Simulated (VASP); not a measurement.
Here is the system:

```
CELL_PARAMETERS angstrom
      0.00000     3.12000     3.12000
      3.12000     0.00000     3.12000
      3.12000     3.12000     0.00000
ATOMIC_POSITIONS crystal
  Sr 0.00000 0.00000 0.00000
  Se 0.50000 0.50000 0.50000
```

Level of theory: eigenvalue-self-consistent GW0 on PBE orbitals, VASP's PBE PAW potentials (set 64) (plane waves; VASP). Settings: PREC = Normal, 500 eV cut-off, 4×4×4 Γ-centred mesh, Gaussian smearing of 0.010 eV, potentials Sr_sv_GW Se_GW.

The mesh is coarse and the basis finite, so the quasiparticle values are not converged.

NBANDS = 160, ENCUTGW = 200 eV, NOMEGA = 64, 4 updates of the levels in G. The PBE levels (eV) are:

```json
[
 {"state": "k1 (0.00, 0.00, 0.00), band 5", "KS energy": "-8.77", "filling": "2"},
 {"state": "k1 (0.00, 0.00, 0.00), band 6", "KS energy": "2.51", "filling": "2"},
 {"state": "k1 (0.00, 0.00, 0.00), band 7", "KS energy": "2.51", "filling": "2"},
 {"state": "k1 (0.00, 0.00, 0.00), band 8", "KS energy": "2.51", "filling": "2"},
 {"state": "k1 (0.00, 0.00, 0.00), band 9", "KS energy": "5.50", "filling": "0"},
 {"state": "k1 (0.00, 0.00, 0.00), band 10", "KS energy": "6.52", "filling": "0"},
 {"state": "k1 (0.00, 0.00, 0.00), band 11", "KS energy": "6.52", "filling": "0"},
 {"state": "k1 (0.00, 0.00, 0.00), band 12", "KS energy": "6.52", "filling": "0"},
 {"state": "k2 (0.25, 0.00, 0.00), band 5", "KS energy": "-8.44", "filling": "2"},
 {"state": "k2 (0.25, 0.00, 0.00), band 6", "KS energy": "0.87", "filling": "2"},
 {"state": "k2 (0.25, 0.00, 0.00), band 7", "KS energy": "1.87", "filling": "2"},
 {"state": "k2 (0.25, 0.00, 0.00), band 8", "KS energy": "1.87", "filling": "2"},
 {"state": "k2 (0.25, 0.00, 0.00), band 9", "KS energy": "6.39", "filling": "0"},
 {"state": "k2 (0.25, 0.00, 0.00), band 10", "KS energy": "7.38", "filling": "0"},
 {"state": "k2 (0.25, 0.00, 0.00), band 11", "KS energy": "7.38", "filling": "0"},
 {"state": "k2 (0.25, 0.00, 0.00), band 12", "KS energy": "7.95", "filling": "0"},
 {"state": "k3 (0.50, 0.00, 0.00), band 5", "KS energy": "-8.10", "filling": "2"},
 {"state": "k3 (0.50, 0.00, 0.00), band 6", "KS energy": "-0.17", "filling": "2"},
 {"state": "k3 (0.50, 0.00, 0.00), band 7", "KS energy": "1.41", "filling": "2"},
 {"state": "k3 (0.50, 0.00, 0.00), band 8", "KS energy": "1.41", "filling": "2"},
 {"state": "k3 (0.50, 0.00, 0.00), band 9", "KS energy": "7.21", "filling": "0"},
 {"state": "k3 (0.50, 0.00, 0.00), band 10", "KS energy": "8.54", "filling": "0"},
 {"state": "k3 (0.50, 0.00, 0.00), band 11", "KS energy": "8.92", "filling": "0"},
 {"state": "k3 (0.50, 0.00, 0.00), band 12", "KS energy": "8.92", "filling": "0"}
]
```

### Question
Give the quasiparticle energies and renormalisation factors Z.

### Answer

```json
[
 {"state": "k1 (0.00, 0.00, 0.00), band 5", "QP energy (eV)": "-10.04", "Z": "0.68"},
 {"state": "k1 (0.00, 0.00, 0.00), band 6", "QP energy (eV)": "1.32", "Z": "0.77"},
 {"state": "k1 (0.00, 0.00, 0.00), band 7", "QP energy (eV)": "1.32", "Z": "0.77"},
 {"state": "k1 (0.00, 0.00, 0.00), band 8", "QP energy (eV)": "1.32", "Z": "0.77"},
 {"state": "k1 (0.00, 0.00, 0.00), band 9", "QP energy (eV)": "5.92", "Z": "0.80"},
 {"state": "k1 (0.00, 0.00, 0.00), band 10", "QP energy (eV)": "7.25", "Z": "0.79"},
 {"state": "k1 (0.00, 0.00, 0.00), band 11", "QP energy (eV)": "7.25", "Z": "0.79"},
 {"state": "k1 (0.00, 0.00, 0.00), band 12", "QP energy (eV)": "7.25", "Z": "0.79"},
 {"state": "k2 (0.25, 0.00, 0.00), band 5", "QP energy (eV)": "-9.70", "Z": "0.69"},
 {"state": "k2 (0.25, 0.00, 0.00), band 6", "QP energy (eV)": "-0.42", "Z": "0.76"},
 {"state": "k2 (0.25, 0.00, 0.00), band 7", "QP energy (eV)": "0.68", "Z": "0.76"},
 {"state": "k2 (0.25, 0.00, 0.00), band 8", "QP energy (eV)": "0.68", "Z": "0.76"},
 {"state": "k2 (0.25, 0.00, 0.00), band 9", "QP energy (eV)": "6.89", "Z": "0.79"},
 {"state": "k2 (0.25, 0.00, 0.00), band 10", "QP energy (eV)": "8.19", "Z": "0.78"},
 {"state": "k2 (0.25, 0.00, 0.00), band 11", "QP energy (eV)": "8.19", "Z": "0.78"},
 {"state": "k2 (0.25, 0.00, 0.00), band 12", "QP energy (eV)": "8.53", "Z": "0.77"},
 {"state": "k3 (0.50, 0.00, 0.00), band 5", "QP energy (eV)": "-9.34", "Z": "0.71"},
 {"state": "k3 (0.50, 0.00, 0.00), band 6", "QP energy (eV)": "-1.56", "Z": "0.74"},
 {"state": "k3 (0.50, 0.00, 0.00), band 7", "QP energy (eV)": "0.18", "Z": "0.76"},
 {"state": "k3 (0.50, 0.00, 0.00), band 8", "QP energy (eV)": "0.18", "Z": "0.76"},
 {"state": "k3 (0.50, 0.00, 0.00), band 9", "QP energy (eV)": "7.50", "Z": "0.79"},
 {"state": "k3 (0.50, 0.00, 0.00), band 10", "QP energy (eV)": "9.43", "Z": "0.75"},
 {"state": "k3 (0.50, 0.00, 0.00), band 11", "QP energy (eV)": "10.02", "Z": "0.75"},
 {"state": "k3 (0.50, 0.00, 0.00), band 12", "QP energy (eV)": "10.02", "Z": "0.75"}
]
```
On the mesh the gap opens from 2.19 to 3.80 eV.

The compound is SrSe in the rock salt structure. The cell was not relaxed at this level. The k-mesh is coarse (spacing up to 0.44 per Å, 2π included), so the numbers may not be converged in it.
